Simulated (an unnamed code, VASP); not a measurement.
# WO2 (rutile prototype): VASP beside the unnamed code, part 2 of 2

One calculation is typed for both programs; each brings its own data sets. How far apart do they land? The cell is invented: As first built, before any earlier steps moved the atoms or strained the cell (in the runner's words): rutile prototype, lattice typed by the model. It may not be a known or stable phase. The cell is taken from a series of runs on this material, whose earlier steps may have relaxed, scaled, displaced or heated it; both programs get it as it stands.

VASP 6.6.1 and the unnamed code.

So far: Starting point; the unnamed code: relaxation of cell and atoms, PBEsol.

## 3. VASP: relaxation of cell and atoms, PBEsol

Level of this step: PBEsol, zero-moment start; plane waves and PAW (W, O); invented cell (VASP).

The same cell, functional, mesh and smearing now go to VASP, with its own data sets.

Lines of VASP's logs that name or quote its potential files are left out.

INCAR

```
SYSTEM = WO2
PREC = Accurate
ENCUT = 600
EDIFF = 1E-07
NELM = 200
ISMEAR = -1
SIGMA = 0.05
LREAL = .FALSE.
ALGO = Normal
GGA = PS
NBANDS = 27
ISPIN = 2
MAGMOM = 0 0 0 0 0 0
LASPH = .TRUE.
LMAXMIX = 4
LORBIT = 11
LWAVE = .FALSE.
LCHARG = .FALSE.
ISIF = 3
IBRION = 2
NSW = 80
EDIFFG = -0.005
GGA_COMPAT = .FALSE.
NELMIN = 4
KPAR = 2
```

POSCAR

```
WO2
1.0
    4.8600000000      0.0000000000      0.0000000000
    0.0000000000      4.8600000000      0.0000000000
    0.0000000000      0.0000000000      2.7700000000
W O
2 4
Direct
    0.0000000000      0.0000000000      0.0000000000
    0.5000000000      0.5000000000      0.5000000000
    0.2900000000      0.2900000000      0.0000000000
    0.7100000000      0.7100000000      0.0000000000
    0.2100000000      0.7900000000      0.5000000000
    0.7900000000      0.2100000000      0.5000000000
```

KPOINTS

```
Automatic mesh
0
Gamma
5 5 8
0 0 0
```

The projector-augmented-wave data sets are W and O (PBE family, release 64).

On the command line:

```sh
> mpirun -np 2 vasp_std
```

Numbers of over 12 decimals in the logs are rounded to 6 here.

The log of the run:

```text
[banner, memory and clock lines left out]
running    2 mpi-ranks, on    1 nodes
 distrk:  each k-point on    1 cores,    2 groups
 distr:  one band on    1 cores,    1 groups

 POSCAR found type information on POSCAR W O
 POSCAR found :  2 types and       6 ions
|                                                                             |
|               ----> ADVICE to this user running VASP <----                  |
|                                                                             |
|     You enforced a specific xc type in the INCAR file but a different       |
|     [... a line on the potential file left out ...]
|     I HOPE YOU KNOW WHAT YOU ARE DOING!                                     |
|                                                                             |

 LDA part: xc-table for (Slater+PW92), standard interpolation
 POSCAR, INCAR and KPOINTS ok, starting setup
 FFT: planning ... GRIDC
 FFT: planning ... GRID_SOFT
 FFT: planning ... GRID
 WAVECAR not read
 entering main loop
       N       E                     dE             d eps       ncg     rms          rms(c)
DAV:   1     0.233910460239E+03    0.23391E+03   -0.20654E+04  3272   0.142E+03
DAV:   2    -0.483811487318E+02   -0.28229E+03   -0.27153E+03  3772   0.366E+02
DAV:   3    -0.678146615294E+02   -0.19434E+02   -0.19029E+02  4247   0.879E+01
DAV:   4    -0.681282524003E+02   -0.31359E+00   -0.31210E+00  4068   0.118E+01
DAV:   5    -0.681316078308E+02   -0.33554E-02   -0.33530E-02  4171   0.118E+00    0.600E+01
DAV:   6    -0.602805884398E+02    0.78510E+01   -0.32380E+01  4127   0.364E+01    0.211E+01
DAV:   7    -0.599425721421E+02    0.33802E+00   -0.27074E+00  4062   0.127E+01    0.183E+01
DAV:   8    -0.598475611379E+02    0.95011E-01   -0.37338E-01  4283   0.478E+00    0.706E+00
DAV:   9    -0.598140443887E+02    0.33517E-01   -0.65342E-02  3766   0.192E+00    0.114E+00
DAV:  10    -0.598139510160E+02    0.93373E-04   -0.51391E-03  4172   0.427E-01    0.381E-01
DAV:  11    -0.598138421525E+02    0.10886E-03   -0.26211E-04  3952   0.121E-01    0.201E-01
DAV:  12    -0.598138494288E+02   -0.72763E-05   -0.25693E-05  4240   0.293E-02    0.130E-01
DAV:  13    -0.598138558867E+02   -0.64579E-05   -0.87318E-06  4036   0.187E-02    0.755E-03
DAV:  14    -0.598138557239E+02    0.16278E-06   -0.14113E-06  3877   0.718E-03    0.239E-03
DAV:  15    -0.598138556955E+02    0.28464E-07   -0.83538E-08  2191   0.256E-03
   1 F= -.59813856E+02 E0= -.59799105E+02  d E =-.598139E+02  mag=    -0.0000
[... from here on, the cycles between the ionic steps are left out ...]
   2 F= -.59876057E+02 E0= -.59864017E+02  d E =-.622018E-01  mag=     0.0000
   3 F= -.59970897E+02 E0= -.59957093E+02  d E =-.157041E+00  mag=     0.0000
   4 F= -.60070032E+02 E0= -.60060633E+02  d E =-.991354E-01  mag=     0.0000
   5 F= -.60081357E+02 E0= -.60071356E+02  d E =-.110460E+00  mag=     0.0000
   6 F= -.60084604E+02 E0= -.60074551E+02  d E =-.324674E-02  mag=     0.0000
   7 F= -.60088538E+02 E0= -.60078556E+02  d E =-.718092E-02  mag=    -0.0000
   8 F= -.60088536E+02 E0= -.60078555E+02  d E =-.717886E-02  mag=     0.0000
   9 F= -.60088515E+02 E0= -.60078505E+02  d E =0.212372E-04  mag=    -0.0000
  10 F= -.60088553E+02 E0= -.60078561E+02  d E =-.173213E-04  mag=     0.0000
  11 F= -.60088553E+02 E0= -.60078561E+02  d E =-.175764E-04  mag=     0.0000
 curvature:  -0.16 expect dE=-0.221E-05 dE for cont linesearch -0.409E-08
 trial: gam= 0.03990 g(F)=  0.127E-04 g(S)=  0.696E-06 ort = 0.168E-05 (trialstep = 0.701E+00)
 search vector abs. value=  0.137E-04
 bond charge predicted
       N       E                     dE             d eps       ncg     rms          rms(c)
DAV:   1    -0.600885545787E+02   -0.11143E-05   -0.17654E-03  3240   0.281E-01    0.177E-02
DAV:   2    -0.600885578391E+02   -0.32603E-05   -0.39937E-05  4256   0.454E-02    0.142E-02
DAV:   3    -0.600885575216E+02    0.31748E-06   -0.22192E-07  3282   0.426E-03    0.927E-03
DAV:   4    -0.600885573651E+02    0.15646E-06   -0.56673E-07  4048   0.594E-03    0.853E-04
DAV:   5    -0.600885573718E+02   -0.66530E-08   -0.12655E-07  1740   0.227E-03
  12 F= -.60088557E+02 E0= -.60078557E+02  d E =-.393494E-05  mag=    -0.0000
 trial-energy change:   -0.000004  1 .order   -0.000004   -0.000009    0.000002
 step:   0.5859(harm=  0.5859)  dis= 0.00017  next Energy=   -60.088557 (dE=-0.394E-05)
 reached required accuracy - stopping structural energy minimisation
```

Hardware: 2 MPI ranks of Intel Xeon Platinum 8375C at 2.90GHz (Ice Lake), shared host.

Parts of OUTCAR (step 3):

```text
ion  position               nearest neighbor table
   1  0.000  0.000  0.000-   3 1.99   4 1.99   5 2.00   6 2.00   5 2.00   6 2.00
   2  0.500  0.500  0.500-   5 1.99   6 1.99   3 2.00   4 2.00   3 2.00   4 2.00
   3  0.290  0.290  0.000-   1 1.99   2 2.00   2 2.00
   4  0.710  0.710  0.000-   1 1.99   2 2.00   2 2.00
   5  0.210  0.790  0.500-   2 1.99   1 2.00   1 2.00
   6  0.790  0.210  0.500-   2 1.99   1 2.00   1 2.00

  LATTYP: Found a simple tetragonal cell.
 ALAT       =     4.8600000000
 C/A-ratio  =     0.5699588477

 Subroutine GETGRP returns: Found 16 space group operations
 (whereof  8 operations were pure point group operations)

The static configuration has the point symmetry D_2h.
 The point group associated with its full space group is D_4h.

 Found     30 irreducible k-points:

   k-points           NKPTS =     30   k-points in BZ     NKDIM =     30   number of bands    NBANDS=     27

   dimension x,y,z NGX =    40 NGY =   40 NGZ =   24
   dimension x,y,z NGXF=    80 NGYF=   80 NGZF=   48

   ENCUT  =  600.0 eV  44.10 Ry    6.64 a.u.   9.71  9.71  5.53*2*pi/ulx,y,z

   NELECT =      36.0000    total number of electrons

 k-points in reciprocal lattice and weights: Automatic mesh
   0.00000000  0.00000000  0.00000000       0.005
   0.20000000  0.00000000  0.00000000       0.020
   0.40000000  0.00000000  0.00000000       0.020
   0.20000000  0.20000000  0.00000000       0.020
   0.40000000  0.20000000  0.00000000       0.040
   0.40000000  0.40000000  0.00000000       0.020
   0.00000000  0.00000000  0.12500000       0.010
   0.20000000  0.00000000  0.12500000       0.040
   0.40000000  0.00000000  0.12500000       0.040
[...]
0.40000000  0.20000000  0.50000000       0.040
   0.40000000  0.40000000  0.50000000       0.020

 average (electrostatic) potential at core
       1 -40.9729       2 -40.9729       3 -71.0119       4 -71.0119       5 -71.0119
       6 -71.0119

 E-fermi :   5.7569

 spin component 1
 k-point     1 :       0.0000    0.0000    0.0000
  band No.  band energies     occupation
    ...
     15       2.7083      1.00000
     16       2.7164      1.00000
     17       2.9212      1.00000
     18       2.9791      1.00000
     19       5.3032      0.99989
     20       7.1648      0.00000
     21       7.1648      0.00000
     22       9.3613      0.00000
     23       9.5067      0.00000
     24       9.6158      0.00000
    ...

 k-point     2 :       0.2000    0.0000    0.0000
  band No.  band energies     occupation
    ...
     14       1.9195      1.00000
     15       2.4829      1.00000
     16       2.7779      1.00000
     17       3.2174      1.00000
     18       3.3612      1.00000
     19       5.8549      0.12350
     20       7.4248      0.00000
     21       7.4705      0.00000
     22       9.0672      0.00000
     23       9.6745      0.00000
    ...

 k-point     3 :       0.4000    0.0000    0.0000
  band No.  band energies     occupation
    ...
     14       1.9453      1.00000
     15       2.0627      1.00000
     16       2.3677      1.00000
     17       3.6802      1.00000
     18       3.7193      1.00000
     19       6.9157      0.00000
     20       7.9394      0.00000
     21       7.9933      0.00000
     22       8.0644      0.00000
     23      10.4683      0.00000
    ...

 k-point     4 :       0.2000    0.2000    0.0000
  band No.  band energies     occupation
    ...
     14       1.8484      1.00000
     15       2.4622      1.00000
     16       2.6105      1.00000
     17       2.8394      1.00000
     18       3.7004      1.00000
     19       6.3379      0.00001
     20       7.1799      0.00000
     21       7.9627      0.00000
     22       8.8265      0.00000
     23       9.6654      0.00000
    ...

 k-point     5 :       0.4000    0.2000    0.0000
  band No.  band energies     occupation
    ...
     14       1.9334      1.00000
     15       2.0493      1.00000
     16       2.2392      1.00000
     17       3.2593      1.00000
     18       3.6855      1.00000
     19       7.2410      0.00000
     20       7.4673      0.00000
     21       7.9767      0.00000
     22       8.1386      0.00000
     23      10.2023      0.00000
    ...

 k-point     6 :       0.4000    0.4000    0.0000
  band No.  band energies     occupation
    ...
     14       1.4520      1.00000
     15       2.2135      1.00000
     16       2.3797      1.00000
     17       2.8224      1.00000
     18       3.2376      1.00000
     19       7.2049      0.00000
     20       7.4810      0.00000
     21       7.7853      0.00000
     22       8.1145      0.00000
     23      10.1959      0.00000
    ...

  Total       -0.0042894     -0.0042894      0.0131764     -0.0000000      0.0000000      0.0000000
  in kB       -0.1043674     -0.1043674      0.3206057     -0.0000000      0.0000000      0.0000000
  external PRESSURE =       0.0372903 kB  Pullay stress =       0.0000000 kB

  energy-cutoff  :      600.00
  volume of cell :       65.85
      direct lattice vectors                 reciprocal lattice vectors
     4.959914415 -0.000000000  0.000000000     0.201616382 -0.000000000  0.000000000
     0.000000000  4.959914415  0.000000000     0.000000000  0.201616382  0.000000000
     0.000000000  0.000000000  2.676635372     0.000000000  0.000000000  0.373603372

 POSITION                                       TOTAL-FORCE (eV/Angst)
 -----------------------------------------------------------------------------------
      0.00000      0.00000      0.00000        -0.000000      0.000000     -0.000000
      2.47996      2.47996      1.33832        -0.000000      0.000000     -0.000000
      1.39090      1.39090      0.00000        -0.000836     -0.000836      0.000000
      3.56901      3.56901      0.00000         0.000836      0.000836     -0.000000
      1.08905      3.87086      1.33832         0.000836     -0.000836     -0.000000
      3.87086      1.08905      1.33832        -0.000836      0.000836     -0.000000
 -----------------------------------------------------------------------------------
    total drift:                                0.000000     -0.000000      0.000000

  FREE ENERGIE OF THE ION-ELECTRON SYSTEM (eV)
  ---------------------------------------------------
  free  energy   TOTEN  =       -60.0885573718 eV

  energy  without entropy=      -60.0685563005  energy(sigma->0) =      -60.07855684

 reached required accuracy - stopping structural energy minimisation

 total charge
# of ion       s       p       d       tot
------------------------------------------
    1        0.597   0.856   4.275   5.728
    2        0.597   0.856   4.275   5.728
    3        1.551   3.495   0.000   5.046
    4        1.551   3.495   0.000   5.046
    5        1.551   3.495   0.000   5.046
    6        1.551   3.495   0.000   5.046
--------------------------------------------------
tot          7.399  15.692   8.551  31.642

 magnetization (x)
# of ion       s       p       d       tot
------------------------------------------
    1       -0.000  -0.000   0.000   0.000
    2       -0.000  -0.000   0.000   0.000
    3        0.000   0.000   0.000   0.000
    4        0.000   0.000   0.000   0.000
    5        0.000   0.000   0.000   0.000
    6        0.000   0.000   0.000   0.000
--------------------------------------------------
tot         -0.000  -0.000   0.000   0.000

[... 1 further part left out ...]
```

This run allows spin, but its moments start at zero, where symmetry between the spins tends to hold them, although W can carry a moment. The data set W keeps the semicore shell frozen, which is cheaper and a little less accurate.

## 4. Side by side

Known differences besides the potentials themselves: the data sets hold 52 valence electrons in the unnamed code (on its default PAW (the set named soft_2) files) and 36 in VASP; the cutoff is 420 eV in the unnamed code and 600 eV in VASP; the unnamed code makes its cores anew for this functional, VASP keeps those of its PBE data sets; the unnamed code adds a Pulay correction to the stress that steers its cell, VASP none. Total energies have different zeros and are not compared.

Compared:

```
                                         quantity  unnamed  VASP  difference
                                      volume (Å³)   65.67  65.85     -0.27 %
edge a after relaxation, in the typed setting (Å)   4.951  4.960     -0.18 %
edge c after relaxation, in the typed setting (Å)   2.679  2.677     +0.09 %
```

## 5. Outcome

| Quantity | Value |
| --- | --- |
| difference in volume (relaxation of cell and atoms, PBEsol) | -0.27 % |

What this shows: The difference in volume is -0.27 % (relaxation of cell and atoms, PBEsol), within the 1.2 % picked in this series as the mark of a large difference, as far as the stopping tolerances let one tell. The data sets hold unlike numbers of valence electrons (52 in the unnamed code and 36 in VASP), so part of the differences may come from the potentials. How closely two codes agree says nothing of how well the functional describes the real material.

[Lines on the potential files, build, host, timing and source positions are cut from VASP's logs without a mark.]

[Logs are printed without paths, hosts, clocks, repeated set-up lines and the standing remarks that a program may print on its own settings, such as how far it seeks lower states.]

[Hosts, paths, dates, database ids (printed as entryN), source tags and the programs' standing remarks are cut or masked in the printed files.]

[VASP runs that did not converge can be left out without a line of their own.]
